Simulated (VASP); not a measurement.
# A VASP study of BaTiO3 (Barioperovskite) (r2SCAN): structure first, properties next

Wanted: the relaxed cell of BaTiO3 (Barioperovskite) and its properties. The steps: relaxing cell and atoms (r2SCAN), second relaxation, single point with fields (r2SCAN), band structure (r2SCAN), total and projected DOS (r2SCAN), vibrations at Γ (r2SCAN), electric field gradients (r2SCAN) and optical spectrum (r2SCAN). The start is a cell from a database of measured crystal structures.

Program: VASP 6.6.1. Level of theory: r2SCAN; plane waves and PAW (Ba_sv, Ti_sv, O). Results are calculated unless marked as measured.

### Step 1. The starting structure

Before any relaxation, the start is as follows. It takes space group Amm2 (No. 38, orthorhombic). The conventional cell has a = 3.986 Å, b = 5.674 Å, c = 5.690 Å, α = 90.00°, β = 90.00°, γ = 90.00°. Ba has 12 O at 2.77 to 2.92 Å nearest. Ti has 6 O at 1.93 to 2.09 Å nearest. O has 2 Ti at 2.00 Å and 4 Ba at 2.77 to 2.92 Å nearest. Nearest to O lie 2 Ti at 1.93 to 2.09 Å and 4 Ba at 2.81 to 2.84 Å. Farther neighbours and most contacts between anions are not listed.

### Step 2. Relaxing cell and atoms (r2SCAN)

Properties are meant for the cell that this level of theory prefers, so cell and atoms are relaxed first (ISIF = 3) until forces and stress are small; EDIFFG sets the threshold. r2SCAN adds the kinetic-energy density, costs more than a GGA and is run with LASPH.

INCAR

```
SYSTEM = BaTiO3
PREC = Accurate
ENCUT = 520
EDIFF = 1E-06
NELM = 100
ISMEAR = 0
SIGMA = 0.05
LREAL = .FALSE.
ALGO = Normal
METAGGA = R2SCAN
LASPH = .TRUE.
NBANDS = 26
LORBIT = 11
LWAVE = .FALSE.
LCHARG = .FALSE.
KPAR = 4
IBRION = 2
NSW = 60
ISIF = 3
EDIFFG = -0.01
```

POSCAR

```
BaTiO3
1.0
    3.9855000000      0.0000000000      0.0000000000
    0.0000000000      2.8369000000      2.8451500000
    0.0000000000     -2.8369000000      2.8451500000
Ba Ti O
1 1 3
Direct
    0.0000000000      0.0000000000      0.0000000000
    0.5000000000      0.5124000000      0.5124000000
    0.0000000000      0.4874000000      0.4874000000
    0.5000000000      0.5052400000      0.9918400000
    0.5000000000      0.9918400000      0.5052400000
```

KPOINTS

```
Automatic mesh
0
Gamma
5 5 5
0 0 0
```

PAW data sets: Ba_sv, Ti_sv and O (PBE family, release 64).

On the command line:

```bash
$ mpirun -np 4 vasp_std
```

The log of the run:

```text
[banner, memory and clock lines left out]
running    4 mpi-ranks, on    1 nodes
 distrk:  each k-point on    1 cores,    4 groups
 distr:  one band on    1 cores,    1 groups

 POSCAR found type information on POSCAR BaTiO
 POSCAR found :  3 types and       5 ions
|                                                                             |
|               ----> ADVICE to this user running VASP <----                  |
|                                                                             |
|     You enforced a specific xc type in the INCAR file but a different       |
|     [... a line on the potential file left out ...]
|     I HOPE YOU KNOW WHAT YOU ARE DOING!                                     |
|                                                                             |

 LDA part: xc-table for (None), standard interpolation
 POSCAR, INCAR and KPOINTS ok, starting setup
 FFT: planning ... GRIDC
 FFT: planning ... GRID_SOFT
 FFT: planning ... GRID
 WAVECAR not read
 entering main loop
       N       E                     dE             d eps       ncg     rms          rms(c)
DAV:   1     0.412833098675E+03    0.41283E+03   -0.21644E+04  1404   0.171E+03
DAV:   2    -0.481578168588E+02   -0.46099E+03   -0.44613E+03  1626   0.465E+02
DAV:   3    -0.949387769197E+02   -0.46781E+02   -0.46531E+02  2066   0.144E+02
DAV:   4    -0.971112936903E+02   -0.21725E+01   -0.21682E+01  2040   0.272E+01
DAV:   5    -0.971915207572E+02   -0.80227E-01   -0.80206E-01  2014   0.392E+00    0.229E+01
DAV:   6    -0.735459715878E+02    0.23646E+02   -0.44468E+01  2088   0.737E+01    0.661E+00
DAV:   7    -0.741843344493E+02   -0.63836E+00   -0.45327E+00  1728   0.132E+01    0.489E+00
DAV:   8    -0.742090043363E+02   -0.24670E-01   -0.42709E-01  1774   0.527E+00    0.151E+00
DAV:   9    -0.742350270771E+02   -0.26023E-01   -0.87350E-02  1926   0.211E+00    0.663E-01
DAV:  10    -0.742363057931E+02   -0.12787E-02   -0.70137E-02  1570   0.150E+00    0.482E-01
DAV:  11    -0.742345977753E+02    0.17080E-02   -0.33591E-02  2056   0.154E+00    0.328E-01
DAV:  12    -0.742330712442E+02    0.15265E-02   -0.75787E-03  2052   0.781E-01    0.689E-02
DAV:  13    -0.742330548500E+02    0.16394E-04   -0.28262E-04  1560   0.149E-01    0.373E-02
DAV:  14    -0.742330438616E+02    0.10988E-04   -0.13550E-04  1706   0.108E-01    0.193E-02
DAV:  15    -0.742330405456E+02    0.33160E-05   -0.42430E-05  1960   0.626E-02    0.104E-02
DAV:  16    -0.742330389155E+02    0.16301E-05   -0.51337E-06  1550   0.188E-02    0.228E-03
DAV:  17    -0.742330391196E+02   -0.20415E-06   -0.78156E-07   976   0.837E-03
   1 F= -.74233039E+02 E0= -.74233039E+02  d E =-.742330E+02
 curvature:   0.00 expect dE= 0.000E+00 dE for cont linesearch  0.000E+00
 trial: gam= 0.00000 g(F)=  0.128E-01 g(S)=  0.571E-02 ort = 0.000E+00 (trialstep = 0.100E+01)
 search vector abs. value=  0.185E-01
 bond charge predicted
       N       E                     dE             d eps       ncg     rms          rms(c)
DAV:   1    -0.742764660198E+02   -0.43427E-01   -0.44582E+00  1420   0.189E+01    0.155E+00
DAV:   2    -0.742517668691E+02    0.24699E-01   -0.21222E-01  1630   0.398E+00    0.655E-01
DAV:   3    -0.742457891102E+02    0.59778E-02   -0.39153E-02  1678   0.122E+00    0.214E-01
DAV:   4    -0.742452784676E+02    0.51064E-03   -0.62948E-03  2100   0.625E-01    0.147E-01
DAV:   5    -0.742453298179E+02   -0.51350E-04   -0.60550E-04  1740   0.199E-01    0.746E-02
DAV:   6    -0.742454756340E+02   -0.14582E-03   -0.60844E-04  2256   0.117E-01    0.505E-02
DAV:   7    -0.742455090553E+02   -0.33421E-04   -0.40737E-05  1804   0.436E-02    0.231E-02
DAV:   8    -0.742455118828E+02   -0.28276E-05   -0.36557E-05  2200   0.369E-02    0.295E-03
DAV:   9    -0.742455116367E+02    0.24607E-06   -0.13011E-06  1168   0.938E-03
   2 F= -.74245512E+02 E0= -.74245512E+02  d E =-.124725E-01
[... from here on, the cycles between the ionic steps are left out ...]
   3 F= -.74247385E+02 E0= -.74247385E+02  d E =-.143454E-01
   4 F= -.74254732E+02 E0= -.74254732E+02  d E =-.734716E-02
   5 F= -.74263005E+02 E0= -.74263005E+02  d E =-.156209E-01
   6 F= -.74263157E+02 E0= -.74263157E+02  d E =-.157720E-01
   7 F= -.74265396E+02 E0= -.74265396E+02  d E =-.223928E-02
   8 F= -.74268011E+02 E0= -.74268011E+02  d E =-.485467E-02
   9 F= -.74268642E+02 E0= -.74268642E+02  d E =-.630947E-03
  10 F= -.74268667E+02 E0= -.74268667E+02  d E =-.655547E-03
  11 F= -.74269294E+02 E0= -.74269294E+02  d E =-.626827E-03
  12 F= -.74269508E+02 E0= -.74269508E+02  d E =-.841132E-03
  13 F= -.74269595E+02 E0= -.74269595E+02  d E =-.927983E-03
  14 F= -.74269829E+02 E0= -.74269829E+02  d E =-.233936E-03
  15 F= -.74269855E+02 E0= -.74269855E+02  d E =-.260592E-03
  16 F= -.74269855E+02 E0= -.74269855E+02  d E =-.260311E-03
 curvature:  -1.61 expect dE=-0.726E-04 dE for cont linesearch -0.413E-06
 ZBRENT: bracketing found
 ZBRENT: interpolating
 opt :   1.4404  next Energy=   -74.269855 (dE=-0.261E-03)
 bond charge predicted
       N       E                     dE             d eps       ncg     rms          rms(c)
DAV:   1    -0.742698555369E+02   -0.30810E-06   -0.23688E-04  1404   0.117E-01    0.610E-03
DAV:   2    -0.742698553291E+02    0.20773E-06   -0.70844E-06  1560   0.196E-02
  17 F= -.74269855E+02 E0= -.74269855E+02  d E =-.260601E-03
 curvature:  -1.05 expect dE=-0.476E-04 dE for cont linesearch -0.210E-06
 trial: gam= 0.09880 g(F)=  0.321E-05 g(S)=  0.419E-04 ort =-0.124E-04 (trialstep = 0.105E+01)
 search vector abs. value=  0.502E-04
 reached required accuracy - stopping structural energy minimisation
```

Elapsed: 4.5 min, on 4 MPI ranks of Intel Xeon Platinum 8559C (Emerald Rapids), shared host; peak memory 0.87 GiB.

The logs omit lines about the potential files and the build; timing stands in the text.

From OUTCAR (step 2):

```text
ion  position               nearest neighbor table
   1  0.000  0.000  0.000-   3 2.77   4 2.81   5 2.81   4 2.81   5 2.81   3 2.84   3 2.84   4 2.84
                             5 2.84   5 2.84   4 2.84   3 2.92   2 3.42   2 3.42   2 3.47   2 3.47
   2  0.500  0.512  0.512-   4 1.93   5 1.93   3 2.00   3 2.00   5 2.09   4 2.09   1 3.42   1 3.42
                             1 3.47   1 3.47   1 3.47   1 3.47   1 3.53   1 3.53
   3  0.000  0.487  0.487-   2 2.00   2 2.00   1 2.77   1 2.84   1 2.84   1 2.92
   4  0.500  0.505  0.992-   2 1.93   2 2.09   1 2.81   1 2.81   1 2.84   1 2.84
   5  0.500  0.992  0.505-   2 1.93   2 2.09   1 2.81   1 2.81   1 2.84   1 2.84

  LATTYP: Found a base centered orthorhombic cell.
 ALAT       =     5.6738000000
 B/A-ratio  =     1.0029081039
 C/A-ratio  =     0.7024392823

 Subroutine GETGRP returns: Found  4 space group operations
 (whereof  4 operations were pure point group operations)

The static configuration has the point symmetry C_2v.

 Found     27 irreducible k-points:

   k-points           NKPTS =     27   k-points in BZ     NKDIM =     27   number of bands    NBANDS=     26

   dimension x,y,z NGX =    30 NGY =   30 NGZ =   30
   dimension x,y,z NGXF=    60 NGYF=   60 NGZF=   60

   ENCUT  =  520.0 eV  38.22 Ry    6.18 a.u.   7.41  7.47  7.47*2*pi/ulx,y,z

   NELECT =      40.0000    total number of electrons

 k-points in reciprocal lattice and weights: Automatic mesh
   0.00000000  0.00000000  0.00000000       0.008
   0.20000000  0.00000000  0.00000000       0.016
   0.40000000  0.00000000  0.00000000       0.016
   0.00000000  0.20000000  0.00000000       0.032
   0.20000000  0.20000000  0.00000000       0.064
   0.40000000  0.20000000  0.00000000       0.064
   0.00000000  0.40000000  0.00000000       0.032
   0.20000000  0.40000000  0.00000000       0.064
   0.40000000  0.40000000  0.00000000       0.064
[...]
0.20000000 -0.40000000  0.40000000       0.032
   0.40000000 -0.40000000  0.40000000       0.032

 average (electrostatic) potential at core
       1 -38.3159       2 -81.6257       3 -73.4182       4 -73.5738       5 -73.5738

 E-fermi :   3.5132

 k-point     1 :       0.0000    0.0000    0.0000
  band No.  band energies     occupation
    ...
     16       1.9820      2.00000
     17       2.1930      2.00000
     18       2.7821      2.00000
     19       2.8013      2.00000
     20       2.8690      2.00000
     21       5.9182      0.00000
     22       6.1127      0.00000
     23       6.1890      0.00000
     24       7.9119      0.00000
     25       7.9749      0.00000
    ...

 k-point     2 :       0.2000    0.0000    0.0000
  band No.  band energies     occupation
    ...
     16       1.5999      2.00000
     17       1.9956      2.00000
     18       2.1065      2.00000
     19       2.6199      2.00000
     20       2.7956      2.00000
     21       6.1450      0.00000
     22       6.4206      0.00000
     23       6.4935      0.00000
     24       7.9686      0.00000
     25       8.7526      0.00000
    ...

 k-point     3 :       0.4000    0.0000    0.0000
  band No.  band energies     occupation
    ...
     16       1.2182      2.00000
     17       1.7123      2.00000
     18       1.7867      2.00000
     19       2.2294      2.00000
     20       2.2747      2.00000
     21       6.2709      0.00000
     22       7.1715      0.00000
     23       7.3533      0.00000
     24       7.9298      0.00000
     25       9.4399      0.00000
    ...

  Total       -0.0434803     -0.0425783     -0.0253093      0.0000000      0.0000000      0.0000000
  in kB       -1.0593192     -1.0373424     -0.6166165      0.0000000      0.0000000      0.0000000
  external PRESSURE =      -0.9044260 kB  Pullay stress =       0.0000000 kB

  energy-cutoff  :      520.00
  volume of cell :       65.76
      direct lattice vectors                 reciprocal lattice vectors
     3.980058265  0.000000000  0.000000000     0.251252603  0.000000000  0.000000000
     0.000000000  2.867160955  2.881408641     0.000000000  0.174388536  0.173526237
     0.000000000 -2.867160955  2.881408641     0.000000000 -0.174388536  0.173526237

 POSITION                                       TOTAL-FORCE (eV/Angst)
 -----------------------------------------------------------------------------------
      0.00000      0.00000      0.04376         0.000000      0.000000     -0.000917
      1.99003      0.00000      3.01479         0.000000      0.000000     -0.005583
      0.00000      0.00000      2.82991         0.000000      0.000000      0.003707
      1.99003     -1.39459      4.25031         0.000000      0.002900      0.001397
      1.99003      1.39459      4.25031         0.000000     -0.002900      0.001397
 -----------------------------------------------------------------------------------
    total drift:                                0.000000      0.000001      0.005484

  FREE ENERGIE OF THE ION-ELECTRON SYSTEM (eV)
  ---------------------------------------------------
  free  energy   TOTEN  =       -74.2698553291 eV

  energy  without entropy=      -74.2698553291  energy(sigma->0) =      -74.26985533

 reached required accuracy - stopping structural energy minimisation

 total charge
# of ion       s       p       d       tot
------------------------------------------
    1        2.017   5.665   0.290   7.971
    2        2.215   6.266   1.704  10.185
    3        1.567   3.496   0.000   5.063
    4        1.571   3.492   0.000   5.063
    5        1.571   3.492   0.000   5.063
--------------------------------------------------
tot          8.940  22.412   1.994  33.346

[... 3 further parts left out ...]
```

CONTCAR:

```
BaTiO3
   1.00000000000000
     3.9800582646466762    0.0000000000000000    0.0000000000000000
     0.0000000000000000    2.8671609550119972    2.8814086414263795
     0.0000000000000000   -2.8671609550119972    2.8814086414263795
  Ba              Ti              O
     1     1     3
Direct
     0.0000000000000000    0.0075936221352168    0.0075936221352168
     0.5000000000000000    0.5231443017267173    0.5231443017267173
     0.0000000000000000    0.4910629772207585    0.4910629772207585
     0.5000000000000000    0.4943383535765141    0.9807407453407976
     0.5000000000000000    0.9807407453407976    0.4943383535765141
```

The gap is read on the k-mesh alone, so it is an upper bound where the band edges lie off the mesh. Harder data sets than Ba_sv exist (the GW ones), and pressures, volumes and forces can shift noticeably with them. The PAW data sets were made with PBE, which is usual practice but a small mismatch for other functionals. The run keeps the 4 symmetry operations of its start, so it cannot find a distortion of lower symmetry.

Relaxation path:

```
step  energy less that of the first step (eV)  largest force (eV/Å)  pressure (GPa)  volume (Å³)
   1                                   0.0000                0.2775            1.07        64.34
   2                                  -0.0125                0.2477           -0.83        65.14
   3                                  -0.0143                0.2821           -1.88        65.61
   4                                  -0.0217                0.2618           -1.39        65.54
   5                                  -0.0300                0.1472           -0.15        65.38
   6                                  -0.0301                0.1322            0.08        65.35
   7                                  -0.0324                0.1220            0.15        65.36
   8                                  -0.0350                0.0965            0.41        65.38
   9                                  -0.0356                0.0671           -0.14        65.61
  10                                  -0.0356                0.0650           -0.24        65.67
  11                                  -0.0363                0.0439           -0.16        65.68
  12                                  -0.0365                0.0708            0.13        65.69
  13                                  -0.0366                0.0491            0.06        65.69
  14                                  -0.0368                0.0196           -0.04        65.74
  15                                  -0.0368                0.0072           -0.07        65.76
  16                                  -0.0368                0.0061           -0.09        65.76
  17                                  -0.0368                0.0056           -0.09        65.76
```

```
conventional cell, symmetrised  before  after  change
                         a (Å)   3.986  3.980  -0.1 %
                         b (Å)   5.674  5.734  +1.1 %
                         c (Å)   5.690  5.763  +1.3 %
              volume (Å³/atom)   12.87  13.15  +2.2 %
```

The atoms that moved most (Å, as changes of fractional coordinates times the final cell):

```
atom     dx      dy      dz  length
  O4  0.000   0.001  -0.063   0.063
  O5  0.000  -0.001  -0.063   0.063
 Ti2  0.000   0.000   0.062   0.062
 Ba1  0.000   0.000   0.044   0.044
  O3  0.000   0.000   0.021   0.021
```

Final coordinates:

```xyz
5
Lattice="3.9801 0.0000 0.0000 0.0000 2.8672 2.8814 0.0000 -2.8672 2.8814" Properties=species:S:1:pos:R:3 pbc="T T T"
Ba    0.0000    0.0000    0.0438
Ti    1.9900    0.0000    3.0148
O     0.0000    0.0000    2.8299
O     1.9900   -1.3946    4.2503
O     1.9900    1.3946    4.2503
```

A gap read on the k-mesh alone can miss the band edges.

Numbers from this step:

| Item | Value |
| --- | --- |
| electrons | 40 |
| bands | 26 |
| irreducible k points | 27 |
| symmetry operations | 4 |
| free energy (TOTEN) | -74.2699 eV |
| Fermi energy | 3.513 eV |
| pressure | -0.09044 GPa |
| metallic | no |
| valence top at k | 0.4, 0.4, 0.4 |
| conduction bottom at k | 0, 0, 0 |
| least direct gap at k | 0, 0, 0 |
| SCF cycles over all ionic steps | 118 |
| gap on the k-mesh | 2.729 eV |
| least direct gap on the k-mesh | 3.049 eV |

It ends with a largest force of 0.006 eV/Å and a pressure of -0.09 GPa. The volume lies +2.2 % from that of the database's start.

(Continued in part 2 of 5.)

[Lines on the potential files, build, host, timing and source positions are cut from VASP's logs without a mark.]

[Logs are printed without paths, hosts, clocks, repeated set-up lines and the standing remarks that a program may print on its own settings, such as how far it seeks lower states.]

[Hosts, paths, dates, database ids (printed as entryN), source tags and the programs' standing remarks are cut or masked in the printed files.]

[A measured line is paired with the nearest computed mode of its activity, which favours agreement.]

[In band tables of VASP the shares of atoms and orbitals are scaled to a sum of 1 inside the atoms' spheres.]
